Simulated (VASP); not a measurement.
Given:

```xyz
2
Lattice="0.0000 3.0137 3.0137 3.0137 0.0000 3.0137 3.0137 3.0137 0.0000" Properties=species:S:1:pos:R:3 pbc="T T T"
Cu     0.0000     3.0137     3.0137
I      1.5068     1.5068     1.5068
```

These are rev-vdW-DF2, VASP's PBE PAW potentials (set 64) (plane waves; VASP) values and carry that method's errors. Run with 520 eV cut-off, 9×9×9 Γ-centred mesh, tetrahedra with Blöchl corrections, potentials Cu I.

Unless said otherwise, spin-orbit coupling is left out, though it shifts the bands of the heavy elements here.

Q: Tabulate the total density of states (states/eV per cell) against energy (eV; zero at the valence-band maximum or, without a gap, the Fermi level).

A: 
(E (eV), DOS (states/eV)): (-9.94, 0.00); (-9.58, 0.00); (-9.22, 0.00); (-8.86, 0.00); (-8.50, 0.00); (-8.02, 0.00); (-7.66, 0.00); (-7.30, 0.00); (-6.94, 0.00); (-6.58, 0.00); (-6.22, 0.00); (-5.86, 0.00); (-5.50, 1.46); (-5.14, 2.12); (-4.78, 0.56); (-4.30, 2.12); (-3.94, 2.85); (-3.58, 0.61); (-3.22, 0.00); (-2.86, 0.00); (-2.50, 0.00); (-2.14, 0.00); (-1.78, 8.54); (-1.42, 4.43); (-1.06, 3.89); (-0.58, 1.59); (-0.22, 0.54); (0.14, 0.00); (0.50, 0.00); (0.86, 0.00); (1.22, 0.00); (1.58, 0.02); (1.94, 0.07); (2.30, 0.28); (2.66, 0.78); (3.14, 2.09); (3.50, 1.94); (3.86, 0.84); (4.22, 0.79); (4.58, 1.66)
These are values at single energies, not averages over intervals: narrow d peaks between the points are missed, so the table can't be integrated to count electrons.
Within 2 eV below the valence-band maximum the largest weight inside VASP's projection spheres is Cu d.

The compound is CuI in the zinc blende structure. It was relaxed first.
